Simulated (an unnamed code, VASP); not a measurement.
# Si26PtC27 (Pt_Si): VASP beside the unnamed code

Wanted: the spread between two codes on one cell, functional and k mesh. Of the first pair: The structure shown is the start of the unnamed-code relaxation below; VASP solves that cell, so the two are compared at the walk's first step.

Method: plane waves, with VASP 6.6.1 beside it; r2SCAN, in the unnamed code.

### Step 1. The starting structure

The cell holds 54 atoms: 26 Si, 27 C and 1 Pt. Cell: a = 9.242 Å, b = 9.242 Å, c = 9.242 Å, α = 60.0°, β = 60.0°, γ = 60.0°. It derives from SiC (SiC (F-43m)). Nearest the centre at fractional (0.333, 0.667, 0.667): Pt54 at 0.05 Å, C35 at 1.84 Å, C44 at 1.86 Å, C41 at 1.87 Å, C43 at 1.90 Å, Si11 at 3.03 Å, Si25 at 3.04 Å, Si16 at 3.05 Å. The cell carries charge +1.

### Step 2. The unnamed code: relaxation, r2SCAN

The unnamed code runs on its PAW soft_1 files.

The two programs are compared at the cell with which this relaxation starts, whose forces are those of its first step.

input.yaml

```yaml
crystal:
  lattice:
    - [0.0, 6.53488873, 6.53488873]
    - [6.53488873, 0.0, 6.53488873]
    - [6.53488873, 6.53488873, 0.0]
  atoms:
    - { symbol: Si, position: [0.0, 0.0, 0.0] }
    - { symbol: C, position: [0.08333333, 0.08333333, 0.08333333] }
    - { symbol: Si, position: [0.0, 0.0, 0.33333333] }
    - { symbol: C, position: [0.08333333, 0.08333333, 0.41666667] }
    - { symbol: Si, position: [0.0, 0.0, 0.66666667] }
    - { symbol: C, position: [0.08333333, 0.08333333, 0.75] }
    - { symbol: Si, position: [0.0, 0.33333333, 0.0] }
    - { symbol: C, position: [0.08333333, 0.41666667, 0.08333333] }
    - { symbol: Si, position: [0.0, 0.33333333, 0.33333333] }
    - { symbol: C, position: [0.08333333, 0.41666667, 0.41666667] }
    - { symbol: Si, position: [0.0, 0.33333333, 0.66666667] }
    - { symbol: C, position: [0.08333333, 0.41666667, 0.75] }
    - { symbol: Si, position: [0.0, 0.66666667, 0.0] }
    - { symbol: C, position: [0.08333333, 0.75, 0.08333333] }
    - { symbol: Si, position: [0.0, 0.66666667, 0.33333333] }
    - { symbol: C, position: [0.08333333, 0.75, 0.41666667] }
    - { symbol: Si, position: [0.0, 0.66666667, 0.66666667] }
    - { symbol: C, position: [0.08333333, 0.75, 0.75] }
    - { symbol: Si, position: [0.33333333, 0.0, 0.0] }
    - { symbol: C, position: [0.41666667, 0.08333333, 0.08333333] }
    - { symbol: Si, position: [0.33333333, 0.0, 0.33333333] }
    - { symbol: C, position: [0.41666667, 0.08333333, 0.41666667] }
    - { symbol: Si, position: [0.33333333, 0.0, 0.66666667] }
    - { symbol: C, position: [0.41666667, 0.08333333, 0.75] }
    - { symbol: Si, position: [0.33333333, 0.33333333, 0.0] }
    - { symbol: C, position: [0.41666667, 0.41666667, 0.08333333] }
    - { symbol: Si, position: [0.33333333, 0.33333333, 0.33333333] }
    - { symbol: C, position: [0.41666667, 0.41666667, 0.41666667] }
    - { symbol: Si, position: [0.33333333, 0.33333333, 0.66666667] }
    - { symbol: C, position: [0.41666667, 0.41666667, 0.75] }
    - { symbol: Si, position: [0.33333333, 0.66666667, 0.0] }
    - { symbol: C, position: [0.41666667, 0.75, 0.08333333] }
    - { symbol: Si, position: [0.33333333, 0.66666667, 0.33333333] }
    - { symbol: C, position: [0.41666667, 0.75, 0.41666667] }
    - { symbol: Pt, position: [0.33333333, 0.66666667, 0.66666667] }
    - { symbol: C, position: [0.41666667, 0.75, 0.75] }
    - { symbol: Si, position: [0.66666667, 0.0, 0.0] }
    - { symbol: C, position: [0.75, 0.08333333, 0.08333333] }
    - { symbol: Si, position: [0.66666667, 0.0, 0.33333333] }
    - { symbol: C, position: [0.75, 0.08333333, 0.41666667] }
    - { symbol: Si, position: [0.66666667, 0.0, 0.66666667] }
    - { symbol: C, position: [0.75, 0.08333333, 0.75] }
    - { symbol: Si, position: [0.66666667, 0.33333333, 0.0] }
    - { symbol: C, position: [0.75, 0.41666667, 0.08333333] }
    - { symbol: Si, position: [0.66666667, 0.33333333, 0.33333333] }
    - { symbol: C, position: [0.75, 0.41666667, 0.41666667] }
    - { symbol: Si, position: [0.66666667, 0.33333333, 0.66666667] }
    - { symbol: C, position: [0.75, 0.41666667, 0.75] }
    - { symbol: Si, position: [0.66666667, 0.66666667, 0.0] }
    - { symbol: C, position: [0.75, 0.75, 0.08333333] }
    - { symbol: Si, position: [0.66666667, 0.66666667, 0.33333333] }
    - { symbol: C, position: [0.75, 0.75, 0.41666667] }
    - { symbol: Si, position: [0.66666667, 0.66666667, 0.66666667] }
    - { symbol: C, position: [0.75, 0.75, 0.75] }
  host:
    repeats: [3, 3, 3]
    atoms:
      - { symbol: Si, position: [0.0, 0.0, 0.0] }
      - { symbol: C, position: [0.25, 0.25, 0.25] }
total_charge: 1
basis:
  ecutwfc: 500
  xc_grid: 2
hamiltonian:
  xc: r2scan
  pseudopotentials: { kind: paw, paw: { folder: soft_1 } }
kpoints:
  mp_grid: { grid: [2, 2, 2], shift: [0.5, 0.5, 0.5] }
magnetization:
  spin_polarized: true
  initial_magnetization: 1
  spin_locking: { lock_magnetization: hard }
scf:
  occupations: { method: fixed }
  max_iter: 100
output:
  forces: true
  charged_corrections:
    epsilon: 7.06
    static_epsilon: 10.43
    defect_position: [0.333333, 0.666667, 0.666667]
relax:
  f_tol: 0.02
  max_steps: 80
  random_displacement: { amplitude: 0.05, seed: 3930 }
checkpoint:
  write: "../qp1_M1.relax.run"
  compress: false
  write_wavefunctions: true
  write_every: 100000
```

Started as:

```sh
dft run input.yaml --threads 4 --pin off --max-ram 7536MiB --backend cpu --events-out ev --progress --plain --runs-dir out
```

Numbers of over 12 decimals in the logs are rounded to 6 here.

Output:

```text
Warning: This run holds its total moment fixed (magnetization.spin_locking.lock_magnetization: hard) and mixes its density by anderson or broyden (scf.mixing.algorithm, typed or taken by auto). Slabs with a fixed moment have converged under broyden above another state at the same moment, at the default mixing steps and at smaller ones, and under scf.lower_state_search: standard, light or off a state that such a mixer [...]
Engine: dft, aarch64-unknown-linux-gnu
Pseudopotentials: kind: paw
Pseudopotential: Si, paw, valence charge 4, recommended cutoff 500 eV (meta_gga), soft_1/Si.paw
Pseudopotential: C, paw, valence charge 4, recommended cutoff 500 eV (meta_gga), soft_1/C.paw
Pseudopotential: Pt, paw, valence charge 18, recommended cutoff 500 eV (meta_gga), soft_1/Pt.paw
Functional definition: r2SCAN
  parameter k0 = 0.174
  parameter k1 = 0.065
  parameter a1 = 4.9479
  exchange = r2scan_x(k0 = k0, k1 = k1, a1 = a1)
  correlation = r2scan_c
Crystal: 54 atoms, lattice volume = 558.142 Å³
Basis set: ecut = 500 eV, 14163 PW (Γ), exchange–correlation on 144×144×144 points (8 copies of the dense FFT grid, shifted against one another)
Bands: 169, of which v1, the nominal top of the filled ones, is band 115 counted from 1 (114 counted from 0)
Symmetry: 1 space group operations
k-points: 4 of 8 (time reversal used)
Non-local potential: Si, projectors of the file, l = 0: 2, l = 1: 2, l = 2: 1
Non-local potential: C, projectors of the file, l = 0: 2, l = 1: 2, l = 2: 1
Non-local potential: Pt, projectors of the file, l = 0: 3, l = 1: 2, l = 2: 2, l = 3: 1
PAW form: soft (Blöchl's): semilocal exchange-correlation on the pseudo side does not see the compensation charge
PAW frozen core: Si, regenerated for the run's functional (the file was generated under x = pbe(κ = 0.804, μ = 0.219515), c = pbe(β = 0.066725))
PAW frozen core: C, regenerated for the run's functional (the file was generated under x = pbe(κ = 0.804, μ = 0.219515), c = pbe(β = 0.066725))
PAW frozen core: Pt, regenerated for the run's functional (the file was generated under x = pbe(κ = 0.804, μ = 0.219515), c = pbe(β = 0.066725))
PAW one-centre angular grid: Si, 302 points (default); XC on 160 Gauss nodes
PAW one-centre angular grid: C, 302 points (default); XC on 219 of its mesh's 2255 points in the sphere
PAW one-centre angular grid: Pt, 590 points (default); XC on 160 Gauss nodes
Initial density: superposition of atomic densities (chi_scale 0.1, normalization cell)
Starting moments: Σ|m| = 1 μB on 54 of 54 sites
Initial wavefunctions: pseudopotential atomic-orbital guess
Functional: x = r2scan, c = r2scan; τ floored in thin density (d = 2e-4 eV/Å³)
SCF iter   1: F=—  HF=-36008.268173 eV  |F-HF|=—  |Δ(HF+E_count)|=         —  Δρ=7.69e-2 (↑7.50e-2 ↓7.69e-2)  dr2=1.67e2  dr2_τ=4.08e0  dr2_m=2.87e-2  M=1.000 μB ∫|m|=1.000 μB  β_m=1.20  ethr=3.10e-3  ⟨swp⟩=5.0  Hψ=4678  notcnv=0  defer=416
preconditioner: auto → Resta (q_TF=auto, 2.352 Å⁻¹)  ε∞=4.0  [insulator: Δε(μ)=0.036 eV  Ē_g=13.496 eV  n_scr=112 (ndim 8)  ℏωp=23.4 eV  f_vac=0.000  ε∞_Penn≈4.0]
spin=Collinear: Resta preconditioning applied to the charge; magnetization (m = ρ↑ − ρ↓) channel mixes plain (no charge-response kernel on spin).
SCF iter   2: F=—  HF=-35976.057075 eV  |F-HF|=—  |Δ(HF+E_count)|=    3.22e1  Δρ=4.25e-2 (↑4.25e-2 ↓4.23e-2)  dr2=4.79e1  dr2_τ=4.00e-1  dr2_m=3.51e-3  M=1.000 μB ∫|m|=1.038 μB  β_m=1.20  ethr=3.10e-3  ⟨swp⟩=3.0  Hψ=2384  notcnv=0  defer=416  κ⁻¹=1.0e0(r=1)
SCF iter   3: F=—  HF=-35967.268184 eV  |F-HF|=—  |Δ(HF+E_count)|=    8.79e0  Δρ=1.86e-2 (↑1.84e-2 ↓1.86e-2)  dr2=6.62e0  dr2_τ=4.03e-2  dr2_m=2.24e-3  M=1.000 μB ∫|m|=1.048 μB  β_m=1.20  ethr=3.10e-3  ⟨swp⟩=2.8  Hψ=2301  notcnv=0  defer=418  κ⁻¹=8.8e-2(r=2)
SCF iter   4: F=—  HF=-35967.413754 eV  |F-HF|=—  |Δ(HF+E_count)|=   1.46e-1  Δρ=1.05e-2 (↑1.05e-2 ↓1.05e-2)  dr2=1.46e0  dr2_τ=8.21e-3  dr2_m=1.86e-4  M=1.000 μB ∫|m|=1.045 μB  β_m=1.20  ethr=2.89e-3  ⟨swp⟩=3.0  Hψ=2123  notcnv=0  defer=416  κ⁻¹=8.4e-3(r=3)
SCF iter   5: F=—  HF=-35967.634006 eV  |F-HF|=—  |Δ(HF+E_count)|=   2.20e-1  Δρ=4.88e-3 (↑4.88e-3 ↓4.86e-3)  dr2=3.23e-1  dr2_τ=2.44e-3  dr2_m=4.09e-5  M=1.000 μB ∫|m|=1.044 μB  β_m=1.20  ethr=6.36e-4  ⟨swp⟩=2.0  Hψ=984  notcnv=0  defer=419  κ⁻¹=1.2e-3(r=4)
[...]
k-point 2 ↑: bands = [... 111 lower, 9.1744, 9.1946, 9.4623, 10.4454, 10.9699, 11.1135, 12.3309, 13.4095, ... 50 higher]
  k-point 3 ↓: bands = [... 111 lower, 9.1946, 9.2222, 9.4901, 10.7698, 11.2102, 11.4221, 12.3683, 13.4254, ... 50 higher]
--- Relaxed structure (5 steps of the walk, 4 accepted, 0 SCFs on fresh bases) ---
  F+E_penalty+E_count = -35970.88030211 eV   max|allowed force component| = 1.739e-2 eV/Å
  atoms:
    - { symbol: Si, position: [7.996551495719167e-5, 4.122502274611777e-5, -0.000281677] }
    - { symbol: C, position: [0.083754, 0.083123, 0.082728] }
    - { symbol: Si, position: [0.000116991, 0.000134424, 0.332451] }
    - { symbol: C, position: [0.083484, 0.083554, 0.415781] }
    - { symbol: Si, position: [-0.00105552, 0.00464136, 0.664377] }
    - { symbol: C, position: [0.083439, 0.083534, 0.749627] }
    - { symbol: Si, position: [0.000152667, 0.332847, -0.00026909] }
    - { symbol: C, position: [0.083512, 0.416218, 0.083111] }
    - { symbol: Si, position: [0.000491669, 0.333174, 0.332719] }
    - { symbol: C, position: [0.083782, 0.416451, 0.416130] }
    - { symbol: Si, position: [0.000495203, 0.333145, 0.665943] }
    - { symbol: C, position: [0.083563, 0.416232, 0.749614] }
    - { symbol: Si, position: [-0.00106168, 0.664839, 0.00416388] }
    - { symbol: C, position: [0.083435, 0.749945, 0.083204] }
    - { symbol: Si, position: [0.000414955, 0.666291, 0.332798] }
    - { symbol: C, position: [0.083505, 0.749988, 0.415831] }
    - { symbol: Si, position: [-0.00111565, 0.664832, 0.664359] }
    - { symbol: C, position: [0.065406, 0.756209, 0.755710] }
    - { symbol: Si, position: [0.332818, 0.000108134, -0.000297485] }
    - { symbol: C, position: [0.417615, 0.082588, 0.082228] }
    - { symbol: Si, position: [0.332071, 0.00451607, 0.331324] }
    - { symbol: C, position: [0.417255, 0.083500, 0.415808] }
    - { symbol: Si, position: [0.331970, 0.00453793, 0.664322] }
    - { symbol: C, position: [0.417620, 0.082427, 0.749935] }
    - { symbol: Si, position: [0.332085, 0.331676, 0.00419042] }
    - { symbol: C, position: [0.417285, 0.416090, 0.083225] }
    - { symbol: Si, position: [0.333638, 0.333125, 0.332806] }
    - { symbol: C, position: [0.417338, 0.416179, 0.415836] }
    - { symbol: Si, position: [0.332123, 0.331586, 0.664392] }
    - { symbol: C, position: [0.423498, 0.398117, 0.755739] }
    - { symbol: Si, position: [0.331957, 0.664655, 0.00426874] }
    - { symbol: C, position: [0.417590, 0.750315, 0.082093] }
    - { symbol: Si, position: [0.332104, 0.664769, 0.331248] }
    - { symbol: C, position: [0.423361, 0.756088, 0.397815] }
    - { symbol: Pt, position: [0.333527, 0.666268, 0.666065] }
    - { symbol: C, position: [0.422950, 0.755636, 0.755424] }
    - { symbol: Si, position: [0.667350, 7.438587582109246e-5, -0.000290534] }
    - { symbol: C, position: [0.750433, 0.083082, 0.082778] }
    - { symbol: Si, position: [0.667339, 1.6614222767663556e-5, 0.332467] }
    - { symbol: C, position: [0.750410, 0.083073, 0.416103] }
    - { symbol: Si, position: [0.667346, 5.701101664867814e-5, 0.665180] }
    - { symbol: C, position: [0.749901, 0.082563, 0.749948] }
    - { symbol: Si, position: [0.667392, 0.332748, -0.000284338] }
    - { symbol: C, position: [0.750423, 0.416455, 0.082724] }
    - { symbol: Si, position: [0.667459, 0.332775, 0.332450] }
    - { symbol: C, position: [0.750853, 0.416159, 0.415786] }
    - { symbol: Si, position: [0.671905, 0.331612, 0.664369] }
    - { symbol: C, position: [0.750878, 0.416074, 0.749603] }
    - { symbol: Si, position: [0.667352, 0.665564, -0.000325885] }
    - { symbol: C, position: [0.749871, 0.750332, 0.082210] }
    - { symbol: Si, position: [0.671815, 0.664739, 0.331297] }
    - { symbol: C, position: [0.750789, 0.749933, 0.415785] }
    - { symbol: Si, position: [0.671845, 0.664594, 0.664309] }
    - { symbol: C, position: [0.749723, 0.750275, 0.749919] }
```

Wall time 4.9 min (4 threads of Arm Neoverse V2, shared host); peak memory 3.4 GiB.

Reading the cycles: dr2 is the Hartree energy of the density residual (eV), the measure of convergence; HF is the Harris–Foulkes estimate of the energy, which meets the free energy F at convergence.

### Step 3. VASP: single point, r2SCAN, start cell, pair 1

The same cell, functional and mesh now go to VASP, with its own data sets.

Lines of VASP's logs that name or quote its potential files are left out.

INCAR

```
SYSTEM = Si26PtC27
PREC = Accurate
ENCUT = 580
EDIFF = 1E-06
NELM = 200
ISMEAR = 0
SIGMA = 0.01
LREAL = Auto
ALGO = Normal
METAGGA = R2SCAN
LASPH = .TRUE.
NELECT = 221
NBANDS = 152
ISPIN = 2
MAGMOM = 0 0 0 0 -0 -0 0 -0 0 -0 0 0 0 -0 0 0 0 0 0 -0 0 0 0 -0 0 0 0 0 0 0 0 0 0 0 0.05 0 0 0.01 0 0 0.05 0.01 0.05 0.06 0 0 0 0 0 0 0 0 0.01 0.19
LMAXMIX = 4
LORBIT = 11
LWAVE = .FALSE.
LCHARG = .FALSE.
ISIF = 2
ISYM = 0
NUPDOWN = 1
GGA_COMPAT = .FALSE.
LMIXTAU = .TRUE.
KPAR = 4
```

POSCAR

```
Si26PtC27
1.0
    0.0000000000      6.5348887282      6.5348887282
    6.5348887282      0.0000000000      6.5348887282
    6.5348887282      6.5348887282      0.0000000000
Si C Pt
26 27 1
Direct
    0.0061361412      0.9963798925      0.0002615194
    0.0013384314      0.0026660745      0.3267690681
    0.9989015115      0.9949404647      0.6672183233
    0.0024219999      0.3363550003      0.0010681896
    0.0040100147      0.3271099308      0.3336398048
    0.9994908865      0.3284718515      0.6725321857
    0.0032790918      0.6643870585      0.0040878278
    0.9967939775      0.6669157167      0.3301304873
    0.0019740964      0.6621660567      0.6718794585
    0.3361025094      0.9963331434      0.9961463001
    0.3343928399      0.9951749752      0.3388936051
    0.3299099020      0.0015751607      0.6629738746
    0.3394990477      0.3335021590      0.9963672679
    0.3317990696      0.3323580692      0.3396914764
    0.3372496597      0.3276726030      0.6653435400
    0.3379616841      0.6655332908      0.9943971502
    0.3389257403      0.6674050900      0.3319957065
    0.6666362935      0.0041832388      0.9938975242
    0.6619105818      0.0052586970      0.3310645506
    0.6705650520      0.0028109124      0.6607688638
    0.6657133244      0.3297680480      0.9980932346
    0.6600475049      0.3357370096      0.3356227001
    0.6718252112      0.3277096350      0.6665865604
    0.6644370211      0.6659530378      0.0064077602
    0.6601958625      0.6682091588      0.3347614001
    0.6658099596      0.6667060728      0.6617147100
    0.0824415721      0.0802504100      0.0808294559
    0.0798251541      0.0893988443      0.4171450523
    0.0850995362      0.0853572300      0.7434068432
    0.0893565330      0.4170833067      0.0809355786
    0.0841133679      0.4107501461      0.4214413764
    0.0786516835      0.4156733363      0.7559628336
    0.0846648693      0.7516067533      0.0868577146
    0.0816351314      0.7536451965      0.4111945301
    0.0889199532      0.7451083259      0.7483956045
    0.4168813140      0.0804973155      0.0894925720
    0.4156649199      0.0844586684      0.4219087906
    0.4127932567      0.0885562133      0.7465550223
    0.4190725526      0.4212048000      0.0778552660
    0.4119356292      0.4207953057      0.4200444130
    0.4216214100      0.4191050703      0.7457046635
    0.4106020181      0.7542224061      0.0853120111
    0.4232464568      0.7470870130      0.4146914527
    0.4200445660      0.7482666811      0.7445530754
    0.7476308631      0.0834002724      0.0794707487
    0.7539929454      0.0866717129      0.4114879552
    0.7436978963      0.0837455728      0.7521353774
    0.7559971876      0.4120188747      0.0824830418
    0.7549934215      0.4109387492      0.4165203285
    0.7449515520      0.4154481603      0.7506908999
    0.7455754340      0.7560825755      0.0830481623
    0.7553729230      0.7451808596      0.4181638148
    0.7445713619      0.7547768914      0.7485881097
    0.3316099310      0.6708902297      0.6612568599
```

KPOINTS

```
Points of the shifted mesh
8
Reciprocal
 0.2500000000  0.2500000000  0.2500000000 1
 0.2500000000  0.2500000000  0.7500000000 1
 0.2500000000  0.7500000000  0.2500000000 1
 0.2500000000  0.7500000000  0.7500000000 1
 0.7500000000  0.2500000000  0.2500000000 1
 0.7500000000  0.2500000000  0.7500000000 1
 0.7500000000  0.7500000000  0.2500000000 1
 0.7500000000  0.7500000000  0.7500000000 1
```

The projector-augmented-wave data sets are Si, C and Pt (PBE family, release 64).

Started as:

```sh
mpirun -np 8 vasp_std
```

Output:

```text
[banner, memory and clock lines left out]
running    8 mpi-ranks, on    1 nodes
[...]
|                                                                             |
|           W    W    AA    RRRRR   N    N  II  N    N   GGGG   !!!           |
|           W    W   A  A   R    R  NN   N  II  NN   N  G    G  !!!           |
|           W    W  A    A  R    R  N N  N  II  N N  N  G       !!!           |
|           W WW W  AAAAAA  RRRRR   N  N N  II  N  N N  G  GGG   !            |
|           WW  WW  A    A  R   R   N   NN  II  N   NN  G    G                |
|           W    W  A    A  R    R  N    N  II  N    N   GGGG   !!!           |
|                                                                             |
|     For optimal performance we recommend to set                             |
|       NCORE = 2 up to number-of-cores-per-socket                            |
|     NCORE specifies how many cores store one orbital (NPAR=cpu/NCORE).      |
|     This setting can greatly improve the performance of VASP for DFT.       |
[...]
DAV:   5    -0.652116667959E+03   -0.44034E-01   -0.43984E-01  5936   0.151E+00BRMIX: very serious problems
 the old and the new charge density differ
 old charge density:   222.00000 new  221.00000
BRMIX: very serious problems
 the old and the new charge density differ
 old charge density:   222.00000 new  221.00000
BRMIX: very serious problems
 the old and the new charge density differ
 old charge density:   222.00000 new  221.00000
BRMIX: very serious problems
 the old and the new charge density differ
 old charge density:   222.00000 new  221.00000
    0.598E+01
DAV:   6    -0.586157412135E+03    0.65959E+02   -0.18221E+02  5624   0.338E+01    0.380E+01
DAV:   7    -0.563672126597E+03    0.22485E+02   -0.33662E+01  5472   0.204E+01    0.172E+01
DAV:   8    -0.565416175595E+03   -0.17440E+01   -0.43287E+00  5800   0.606E+00    0.891E+00
DAV:   9    -0.565372202272E+03    0.43973E-01   -0.45877E-01  5616   0.255E+00    0.384E+00
[...]
DAV:  17    -0.565424370008E+03    0.20754E-05   -0.32952E-06  5000   0.581E-03    0.495E-03
DAV:  18    -0.565424373122E+03   -0.31138E-05   -0.24652E-06  3992   0.558E-03    0.198E-03
DAV:  19    -0.565424373610E+03   -0.48829E-06   -0.65154E-07  2952   0.243E-03
   1 F= -.56542437E+03 E0= -.56542437E+03  d E =-.461410E-11  mag=     1.0000
```

Parts of OUTCAR (step 3):

```text
  FREE ENERGIE OF THE ION-ELECTRON SYSTEM (eV)
  ---------------------------------------------------
  free  energy   TOTEN  =      -565.4243736102 eV

  energy  without entropy=     -565.4243736102  energy(sigma->0) =     -565.42437361

 magnetization (x)
# of ion       s       p       d       tot
------------------------------------------
    1        0.000   0.000   0.000   0.000
    2        0.000   0.000   0.000   0.000
    3        0.003   0.004   0.000   0.008
    4        0.000   0.000   0.000   0.001
    5       -0.000  -0.000   0.000  -0.000
    6       -0.000  -0.000   0.000  -0.000
    7        0.003   0.005   0.000   0.008
    8       -0.000  -0.000   0.000  -0.000
    9        0.001   0.002   0.000   0.004
   10       -0.000  -0.000   0.000  -0.000
   11        0.002   0.003   0.000   0.004
   12        0.001   0.002   0.000   0.003
   13        0.003   0.003   0.000   0.006
[...]
--------------------------------------------------
tot          0.074   0.335   0.193   0.602
```

The cell is charged against a uniform background. SCAN-type functionals tend to overstate the moments of itinerant magnets.

(Continued in part 2 of 2.)

[Lines on the potential files, build, host, timing and source positions are cut from VASP's logs without a mark.]

[Logs are printed without paths, hosts, clocks, repeated set-up lines and the standing remarks that a program may print on its own settings, such as how far it seeks lower states.]

[Hosts, paths, dates, database ids (printed as entryN), source tags and the programs' standing remarks are cut or masked in the printed files.]

[VASP runs that did not converge can be left out without a line of their own.]
